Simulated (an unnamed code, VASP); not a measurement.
**Ti2CS2 (Ti2CS2 MXene monolayer) in two plane-wave programs**

Aim: how closely do two programs agree when they are given the same cell, functional and k mesh? The structure shown is the end of the unnamed-code relaxation below.

Method: plane waves, with VASP 6.6.1 beside it; PBE with D3(BJ), in the unnamed code.

## (1) The starting structure

The cell holds 5 atoms: 2 S, 2 Ti and 1 C. Cell: a = 3.161 Å, b = 3.161 Å, c = 42.808 Å, α = 90.0°, β = 90.0°, γ = 120.0°. Vacuum lies along c.

## (2) the unnamed code: relaxation, PBE with D3(BJ)

The unnamed code runs on its default PAW (the set named soft_2) files.

This run makes the geometry at which the two programs are then compared.

input.yaml

```yaml
crystal:
  lattice:
    - [3.10024, 0.0, 0.0]
    - [-1.55012, 2.6848865978, 0.0]
    - [0.0, 0.0, 42.8084920186]
  atoms:
    - { symbol: S, position: [0.3333333333, 0.6666666667, 0.4309892531] }
    - { symbol: Ti, position: [0.6666666667, 0.3333333333, 0.4714245457], spin: 1.0 }
    - { symbol: C, position: [0.0, 0.0, 0.5] }
    - { symbol: Ti, position: [0.3333333333, 0.6666666667, 0.5285754543], spin: 1.0 }
    - { symbol: S, position: [0.6666666667, 0.3333333333, 0.5690107469] }
  periodic: [true, true, false]
magnetization:
  spin_polarized: true
kpoints:
  mp_grid: { grid: [12, 12, 1] }
hamiltonian:
  xc: pbe
  dispersion: d3bj
scf:
  occupations: { method: fermi_dirac, width: 0.05 }
  convergence: { dr2_threshold: 1.0e-09 }
relax:
  f_tol: 0.004
  max_steps: 90
  cell: {}
output:
  write_potential: true
  write_density: true
  volumetric_format: npy
```

The run is started by

```sh
$ dft run input.yaml --threads 2 --pin off --max-ram 3072MiB --backend cpu --events-out ev --progress --plain --runs-dir out
```

Numbers of over 12 decimals in the logs are rounded to 6 here.

Log:

```text
Warning: relax.cell: scf.convergence.dr2_threshold = 1e-9 eV is looser than the 1.97565894756e-10 eV advised for a relaxation that steers and ends on the stress (1e-10 eV for each atom of the cell: 5, times the square of relax.cell.stress_2d_tol = 0.05 N/m over 15.9 Å (the atoms' height at the walk's start and 5 Å past either face), 3.143e-2 GPa, over a crystal's default 0.05). What an SCF threshold leaves in a stress goes as its square root, and in the free energy as the threshold itself, and one threshold admits the most on a small cell: [figures from the program's tests cut] Set scf.convergence.dr2_threshold to 1.97565894756e-10 eV or tighter. [rest of the remark cut]
Engine: dft, aarch64-unknown-linux-gnu
Pseudopotentials: kind: paw
Pseudopotential: S, paw, valence charge 6, recommended cutoff 420 eV (normal), S.paw
Pseudopotential: Ti, paw, valence charge 12, recommended cutoff 420 eV (normal), Ti.paw
Pseudopotential: C, paw, valence charge 4, recommended cutoff 420 eV (normal), C.paw
Functional definition: PBE
  parameter kappa = 0.804
  parameter beta = 0.066725
  exchange = pbe_x(kappa = kappa, mu = beta*pi^2/3)
  correlation = pbe_c(beta = beta)
Crystal: 5 atoms, lattice volume = 356.329 Å³
Basis set: ecut = 420 eV, 6911 PW (Γ), exchange–correlation on 48×48×576 points (8 copies of the dense FFT grid, shifted against one another)
Bands: 26, of which v1, the nominal top of the filled ones, is band 20 counted from 1 (19 counted from 0)
Symmetry: 12 space group operations
Space group: P-3m1 (ITA 164), of the structure as read, at distance tolerance 7.1e-5 Å
Magnetic group: BNS 164.85 (UNI 1315), of the structure as read, at distance tolerance 7.1e-5 Å
k-points: 19 of 144
Non-local potential: S, projectors of the file, l = 0: 2, l = 1: 2, l = 2: 2
Non-local potential: Ti, projectors of the file, l = 0: 3, l = 1: 2, l = 2: 3, l = 3: 1
Non-local potential: C, projectors of the file, l = 0: 2, l = 1: 2, l = 2: 1
PAW form: soft (Blöchl's): semilocal exchange-correlation on the pseudo side does not see the compensation charge
PAW one-centre angular grid: S, 110 points (default); XC on 64 Gauss nodes
PAW one-centre angular grid: Ti, 590 points (default); XC on 64 Gauss nodes
PAW one-centre angular grid: C, 110 points (default); XC on 64 Gauss nodes
Initial density: superposition of atomic densities (neutral atoms: chi_scale 0, normalization atom)
Starting moments: Σ|m| = 2 μB on 2 of 5 sites
Initial wavefunctions: pseudopotential atomic-orbital guess
Functional: x = pbe(κ = 0.804, μ = 0.219515), c = pbe(β = 0.066725)
SCF iter   1: F=—  HF=-7065.098033 eV  |F-HF|=—  |Δ(HF+E_count)|=         —  Δρ=3.12e-2 (↑3.12e-2 ↓2.32e-2)  dr2=2.02e1  dr2_m=4.25e-1  M=0.766 μB ∫|m|=0.920 μB  β_m=0.30  ethr=3.10e-3  ⟨swp⟩=11.1  Hψ=6995  notcnv=0
Mixer restart at iter 1: flushing history
preconditioner: auto → LDOS  [metal: Δε(μ)=0.039 eV  Ē_g=7.936 eV  σ=0.050 eV  W_gap=0.19  n_scr=24 (ndim 8)  ℏωp=9.6 eV  f_vac=0.768  D(μ)=3.06/eV (n_scr^D=16)]
spin=Collinear: LDOS preconditioning applied to the charge; magnetization (m = ρ↑ − ρ↓) channel mixes plain (no charge-response kernel on spin).
SCF iter   2: F=—  HF=-7061.769459 eV  |F-HF|=—  |Δ(HF+E_count)|=    3.33e0  Δρ=1.80e-2 (↑1.80e-2 ↓1.20e-2)  dr2=4.91e0  dr2_m=2.59e-1  M=0.566 μB ∫|m|=0.778 μB  β_m=0.45  ethr=3.10e-3  ⟨swp⟩=4.3  Hψ=2621  notcnv=0  defer=30
SCF iter   3: F=—  HF=-7060.896003 eV  |F-HF|=—  |Δ(HF+E_count)|=   8.73e-1  Δρ=5.92e-3 (↑5.14e-3 ↓5.92e-3)  dr2=7.84e-2  dr2_m=6.63e-2  M=0.280 μB ∫|m|=0.525 μB  β_m=0.66  ethr=3.10e-3  ⟨swp⟩=3.6  Hψ=2393  notcnv=0  defer=31
SCF iter   4: F=—  HF=-7061.103736 eV  |F-HF|=—  |Δ(HF+E_count)|=         —  Δρ=5.02e-3 (↑5.02e-3 ↓1.66e-3)  dr2=1.15e-1  dr2_m=2.73e-2  M=0.024 μB ∫|m|=0.169 μB  β_m=0.66  ethr=1.96e-4  ⟨swp⟩=4.3  Hψ=2874  notcnv=0  defer=30
SCF iter   5: F=—  HF=-7061.082507 eV  |F-HF|=—  |Δ(HF+E_count)|=   2.12e-2  Δρ=8.26e-4 (↑6.13e-4 ↓8.26e-4)  dr2=2.82e-3  dr2_m=1.33e-3  M=-0.004 μB ∫|m|=0.080 μB  β_m=0.70  ethr=1.96e-4  ⟨swp⟩=3.8  Hψ=2379  notcnv=0  defer=30
SCF iter   6: F=—  HF=-7061.083234 eV  |F-HF|=—  |Δ(HF+E_count)|=   7.27e-4  Δρ=4.69e-4 (↑3.30e-4 ↓4.69e-4)  dr2=4.00e-4  dr2_m=4.70e-4  M=-0.005 μB ∫|m|=0.048 μB  β_m=0.78  ethr=7.04e-6  ⟨swp⟩=3.6  Hψ=2398  notcnv=0  defer=30
[...]
preconditioner: auto → Resta (q_TF=auto, 1.883 Å⁻¹)  ε∞=2.8  [insulator: Δε(μ)=0.200 eV  Ē_g=7.075 eV  σ=0.050 eV  W_gap=0.73  n_scr=24 (ndim 8)  ℏωp=9.5 eV  f_vac=0.782  D(μ)=0.63/eV (n_scr^D=6)  ε∞_Penn≈2.8  vacuum switching on, ρ_ref=3.6e-3 e/Å³]
spin=Collinear: Resta preconditioning applied to the charge; magnetization (m = ρ↑ − ρ↓) channel mixes plain (no charge-response kernel on spin).
SCF iter   2: F=—  HF=-7061.390705 eV  |F-HF|=—  |Δ(HF+E_count)|=   8.76e-4  Δρ=1.69e-5 (↑1.69e-5 ↓1.69e-5)  dr2=1.42e-6  dr2_m=1.12e-12  M=0.000 μB ∫|m|=0.000 μB  β_m=0.45  ethr=5.54e-9  ⟨swp⟩=3.4  Hψ=1998  notcnv=0
SCF iter   3: F=—  HF=-7061.390767 eV  |F-HF|=—  |Δ(HF+E_count)|=   6.13e-5  Δρ=1.29e-5 (↑1.29e-5 ↓1.29e-5)  dr2=4.60e-7  dr2_m=7.70e-13  M=0.000 μB ∫|m|=0.000 μB  β_m=0.46  ethr=3.54e-9  ⟨swp⟩=2.3  Hψ=1384  notcnv=0
SCF iter   4: F=—  HF=-7061.390874 eV  |F-HF|=—  |Δ(HF+E_count)|=   1.07e-4  Δρ=6.22e-6 (↑6.22e-6 ↓6.22e-6)  dr2=4.34e-8  dr2_m=2.87e-13  M=0.000 μB ∫|m|=0.000 μB  β_m=0.52  ethr=1.15e-9  ⟨swp⟩=3.0  Hψ=1608  notcnv=0
SCF iter   5: F=—  HF=-7061.390925 eV  |F-HF|=—  |Δ(HF+E_count)|=   5.09e-5  Δρ=1.37e-6 (↑1.37e-6 ↓1.37e-6)  dr2=3.41e-9  dr2_m=2.73e-13  M=0.000 μB ∫|m|=0.000 μB  β_m=0.72  ethr=1.08e-10  ⟨swp⟩=3.8  Hψ=2216  notcnv=0
SCF iter   6: F=—  HF=-7061.390931 eV  |F-HF|=—  |Δ(HF+E_count)|=   5.77e-6  Δρ=1.90e-7 (↑1.89e-7 ↓1.90e-7)  dr2=6.32e-10  dr2_m=2.86e-14  M=0.000 μB ∫|m|=0.000 μB  β_m=0.68  ethr=8.54e-12  ⟨swp⟩=4.0  Hψ=2318  notcnv=0
SCF iter   7: F=-7061.390931 eV  HF=-7061.390931 eV  |F-HF|=7.48e-9  |Δ(HF+E_count)|=   1.52e-7  Δρ=6.79e-8 (↑6.79e-8 ↓6.79e-8)  dr2=1.25e-10  dr2_m=5.96e-15  M=-0.000 μB ∫|m|=0.000 μB  ethr=1.58e-12  ⟨swp⟩=9.9  Hψ=7703  notcnv=0
the starting moments were not kept: the SCF closed with an absolute magnetisation of 1.4e-7 μB, where they sum to 2 μB in size (2 sites). That is at most 0.1 of that sum. Measured as dr2_m measures the in/out step, that magnetisation stands 2.2e-15 eV from none, at or under the dr2_threshold of 1.0e-9 eV: it is no larger than a step whose dr2_m would equal this threshold.
SCF 6 converged in 7 iterations: F = -7061.390931 eV  dr2 = 1.25e-10
relax step   6: F+E_penalty+E_count = -7061.39093083 eV  Δ(F+E_penalty+E_count) = -1.685e-3 eV  max|allowed force component| = 1.809e-3 eV/Å  Δτ_max = 0.0000 Å  P = +0.031 N/m  Ω = 370.518 Å³  fix = [c, alpha, beta]  reactions: c +0.000 N/m  stress off target by 3.15e-2 N/m on what of the cell is left free  SCF on the basis re-selected at this cell (its energy is not comparable with the rows above)  (7 SCF iters)
basis re-selected at this cell: Δ(F+E_penalty+E_count) = -1.685e-3 eV, ΔP = +0.028 N/m vs the last step (what re-selecting the basis moved, of the pressure what is left beyond the Pulay correction that the steps carried, after the strain that the cell walked since its last selection, with what the two solves' SCF thresholds leave and, on support functions, any second-order correction that the steps lacked; it is no m [...]
WARN: The input density's exchange-correlation potential varies sharply where the density is thin. Do not read a vacuum level from v_tot or v_xc, or from such a field of the output density. On a cell that repeats whose density bears no net charge and no dipole along the vacuum's axis use v_es (v_loc + v_h of the components); under efield.dipole_correction with no amplitude use v_es + v_field, which holds any external [...]
SCF converged after 7 iterations
Magnetization: -0.0000 μB (20.0000 up, 20.0000 down)
Absolute magnetization: 0.0000 μB (∫|ρ↑−ρ↓|, with the PAW one-centre terms)
Spin contamination: 0.0000 ħ² per cell (⟨S²⟩ above its minimum at these occupations)
Per-site moments (μB) at R_I (Å): [(1.3659903438522074e-8, 0.987511), (-2.227506342505568e-8, 0.902936), (3.6542782084018735e-8, 0.902936), (-2.2275063448474438e-8, 0.902936), (1.3659903517604599e-8, 0.987511)]
Free energy (F): -7061.390931 eV
Harris-Foulkes:  -7061.390931 eV  (|F-HF|=7.48e-9)
Internal energy: -7061.384949 eV  (E = F + TS)
E sigma→0 (E₀):  -7061.387940 eV
Entropy (-TS):   -0.005982 eV (-1.196 meV/atom)
Fermi energy:    -6.106999 eV
--- Per-component energies (eV) ---
  E_band       = -980.303523
  E_kinetic    = 849.735152
  E_local      = -145547.662427  (includes V_loc(G=0)·N_el)
  E_nonlocal   = 95.278782
  E_hartree    = 72229.788210
  E_xc         = -440.498087
  E_vxc        = -482.760540  (∫ρ·V_xc dr)
  E_paw        = -3392.498322  (= ΣΔE_a)
  E_vpaw       = -354.469654  (= ΣTr[D̂ρ^β])
  E_aug_tail   = 0.000274  (compensation charges beyond the density's cutoff)
  E_ewald      = 69146.215280
  E_disp       = -1.743811  (pairwise vdW)
  E_smearing   = -0.005982  (= −TS)
  E_closure    = -0.000000  (closes the sum)
  Σ components = -7061.390931   (vs F -7061.390931, Δ=0.00e0)
--- Forces (eV/Å), atoms counted from 1 ---
  atom   1  S     -0.00000000     0.00000000    -0.00180874
  atom   2  Ti     0.00000000    -0.00000000     0.00174273
  atom   3  C      0.00000000     0.00000000     0.00000000
  atom   4  Ti    -0.00000000     0.00000000    -0.00174273
  atom   5  S      0.00000000    -0.00000000     0.00180874
  max |Σ_I F_I| component: 2.17e-19 eV/Å
--- 2D stress c σ (N/m, compression-positive) ---
        0.031452       0.000000      -0.000000
        0.000000       0.031452      -0.000000
       -0.000000      -0.000000       0.000000
  P = ½ c Tr σ = 0.0315 N/m
--- Band table (eV; the first three rows and the last of 38) ---
  k-point 0 ↑: bands = [... 16 lower, -6.8123, -6.8123, -5.2204, -5.2204, -5.0643, -4.8708, -4.8708, -3.9903, ... 2 higher]
  k-point 1 ↑: bands = [... 16 lower, -6.8296, -6.5743, -5.9751, -5.6944, -5.1947, -4.5562, -4.5026, -3.9481, ... 2 higher]
  k-point 2 ↑: bands = [... 16 lower, -7.2615, -6.9300, -6.6290, -6.1752, -5.5187, -4.4236, -4.2946, -3.7610, ... 2 higher]
  k-point 18 ↓: bands = [... 16 lower, -8.9393, -8.3257, -8.2381, -8.2381, -4.1479, -3.9099, -3.9099, -3.1867, ... 2 higher]
  the weakly bound empty levels are not read free of the cell's end (no_gap_told)
--- Relaxed structure (5 steps of the walk, 5 accepted, 1 SCFs on fresh bases) ---
  F+E_penalty+E_count = -7061.39093083 eV   max|allowed force component| = 1.809e-3 eV/Å   (the final SCF, on the basis selected at the relaxed cell)
  cell:  # Å, volume = 370.5181 Å³
    - [3.161364, 0.0, 0]
    - [-1.580682, 2.737821, 0]
    - [0, 0, 42.8084920186]
  atoms:
    - { symbol: S, position: [0.333333, 0.666667, 0.435587] }
    - { symbol: Ti, position: [0.666667, 0.333333, 0.471774] }
    - { symbol: C, position: [0, 0, 0.500000] }
    - { symbol: Ti, position: [0.333333, 0.666667, 0.528226] }
    - { symbol: S, position: [0.666667, 0.333333, 0.564413] }
```

Run time: 1.7 min. Hardware: 2 threads of Arm Neoverse V1, shared host; peak memory 0.81 GiB.

The column dr2 measures how far the density is from self-consistency, as an energy; F and HF (Harris–Foulkes) agree once it is small.

(Continued in part 2 of 2.)

[Lines on the potential files, build, host, timing and source positions are cut from VASP's logs without a mark.]

[Logs are printed without paths, hosts, clocks, repeated set-up lines and the standing remarks that a program may print on its own settings, such as how far it seeks lower states.]

[Hosts, paths, dates, database ids (printed as entryN), source tags and the programs' standing remarks are cut or masked in the printed files.]

[VASP runs that did not converge can be left out without a line of their own.]
